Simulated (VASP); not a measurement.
A run of VASP 6.6.1:

Contents of INCAR:

```
PREC     = Accurate       # precision mode
ENCUT    = 520            # plane-wave cutoff, eV
EDIFF    = 1E-6           # SCF threshold, eV
ISMEAR   = 0              # smearing method
SIGMA    = 0.03           # smearing width, eV
LREAL    = F              # projectors in reciprocal space
LASPH    = T              # aspherical terms in the spheres
NELM     = 120            # most SCF steps
ALGO     = All            # electronic algorithm
ISIF     = 2              # what is computed and relaxed
LWAVE    = F              # write WAVECAR
LCHARG   = F              # write CHGCAR
ISPIN    = 2              # spin polarisation
MAGMOM   = 1 0 0          # initial moments
LORBIT   = 11             # projections on sites
LMAXMIX  = 4              # l up to which the mixer works
LDIPOL   = T            
IDIPOL   = 3            
DIPOL    = 0.5 0.5 0.500
METAGGA  = R2SCAN         # meta-GGA
LMIXTAU  = T            
NBANDS   = 24             # bands
AMIX     = 0.2          
BMIX     = 1E-4         
AMIX_MAG = 0.8          
BMIX_MAG = 1E-4         
LVHAR    = T            
LVACPOTAV= T            
AMIN     = 0.01         
KPAR     = 2
```

File KPOINTS:

```
Automatic mesh
0
Gamma
  12 12 1
```

Contents of POSCAR:

```
MoSeS                                   
1.0
    3.2173559920      0.0000000000      0.0000000000
   -1.6086779961      2.7863120221      0.0000000000
    0.0000000000      0.0000000000     21.2290008000
  Mo              S               Se            
     1     1     1
Direct
     0.0000000000000000    0.0000000000000000    0.5028140052050448
     0.3333333300000021    0.6666666699999979    0.5749984661168097
     0.3333333300000021    0.6666666699999979    0.4221875286781384
```

The input KPOINTS_OPT:

```
explicit points
67
Reciprocal
 0.0000000000  0.0000000000  0.0000000000 1
 0.0357142900  0.0000000000  0.0000000000 1
 0.0714285700  0.0000000000  0.0000000000 1
 0.1071428600  0.0000000000  0.0000000000 1
 0.1428571400  0.0000000000  0.0000000000 1
 0.1785714300  0.0000000000  0.0000000000 1
 0.2142857100  0.0000000000  0.0000000000 1
 0.2500000000  0.0000000000  0.0000000000 1
 0.2857142900  0.0000000000  0.0000000000 1
 0.3214285700  0.0000000000  0.0000000000 1
 0.3571428600  0.0000000000  0.0000000000 1
 0.3928571400  0.0000000000  0.0000000000 1
 0.4285714300  0.0000000000  0.0000000000 1
 0.4642857100  0.0000000000  0.0000000000 1
 0.5000000000  0.0000000000  0.0000000000 1
 0.4791666700  0.0416666700  0.0000000000 1
 0.4583333300  0.0833333300  0.0000000000 1
 0.4375000000  0.1250000000  0.0000000000 1
 0.4166666700  0.1666666700  0.0000000000 1
 0.3958333300  0.2083333300  0.0000000000 1
 0.3750000000  0.2500000000  0.0000000000 1
 0.3541666700  0.2916666700  0.0000000000 1
 0.3333333300  0.3333333300  0.0000000000 1
 0.3137254900  0.3137254900  0.0000000000 1
 0.2941176500  0.2941176500  0.0000000000 1
 0.2745098000  0.2745098000  0.0000000000 1
 0.2549019600  0.2549019600  0.0000000000 1
 0.2352941200  0.2352941200  0.0000000000 1
 0.2156862700  0.2156862700  0.0000000000 1
 0.1960784300  0.1960784300  0.0000000000 1
 0.1764705900  0.1764705900  0.0000000000 1
 0.1568627500  0.1568627500  0.0000000000 1
 0.1372549000  0.1372549000  0.0000000000 1
 0.1176470600  0.1176470600  0.0000000000 1
 0.0980392200  0.0980392200  0.0000000000 1
 0.0784313700  0.0784313700  0.0000000000 1
 0.0588235300  0.0588235300  0.0000000000 1
 0.0392156900  0.0392156900  0.0000000000 1
 0.0196078400  0.0196078400  0.0000000000 1
 0.0000000000  0.0000000000  0.0000000000 1
 0.0000000000  0.0000000000  0.0000000000 1
 0.0065688000 -0.0032844000  0.0000000000 1
-0.0065688000  0.0032844000  0.0000000000 1
 0.0191590100 -0.0095795100  0.0000000000 1
-0.0191590100  0.0095795100  0.0000000000 1
 0.0000000000  0.0056887500  0.0000000000 1
 0.0000000000 -0.0056887500  0.0000000000 1
 0.0000000000  0.0165921900  0.0000000000 1
 0.0000000000 -0.0165921900  0.0000000000 1
 0.5000000000  0.0000000000  0.0000000000 1
 0.5065688000 -0.0032844000  0.0000000000 1
 0.4934312000  0.0032844000  0.0000000000 1
 0.5191590100 -0.0095795100  0.0000000000 1
 0.4808409900  0.0095795100  0.0000000000 1
 0.5000000000  0.0056887500  0.0000000000 1
 0.5000000000 -0.0056887500  0.0000000000 1
 0.5000000000  0.0165921900  0.0000000000 1
 0.5000000000 -0.0165921900  0.0000000000 1
 0.3333333300  0.3333333300  0.0000000000 1
 0.3399021300  0.3300489300  0.0000000000 1
 0.3267645300  0.3366177300  0.0000000000 1
 0.3524923400  0.3237538200  0.0000000000 1
 0.3141743200  0.3429128400  0.0000000000 1
 0.3333333300  0.3390220800  0.0000000000 1
 0.3333333300  0.3276445800  0.0000000000 1
 0.3333333300  0.3499255200  0.0000000000 1
 0.3333333300  0.3167411400  0.0000000000 1
```

Potentials or basis: VASP PAW PBE potentials, release 64 (Mo_sv, S, Se).

Command:

```console
$ cat potpaw_PBE.64/Mo_sv/POTCAR potpaw_PBE.64/S/POTCAR potpaw_PBE.64/Se/POTCAR > POTCAR
$ mpirun -np 2 vasp_std > vasp.out
```

Hardware: 2 MPI ranks on Intel(R) Xeon(R) Platinum 8259CL CPU @ 2.50GHz (Skylake/Cascade Lake), on a shared host.

Task: How long does it take, and how much memory?

Result: It took 22 min on 2 MPI ranks on Intel(R) Xeon(R) Platinum 8259CL CPU @ 2.50GHz (Skylake/Cascade Lake) (shared host), peak memory 0.61 GiB a rank. Counts: scf iterations 58, k points 19.
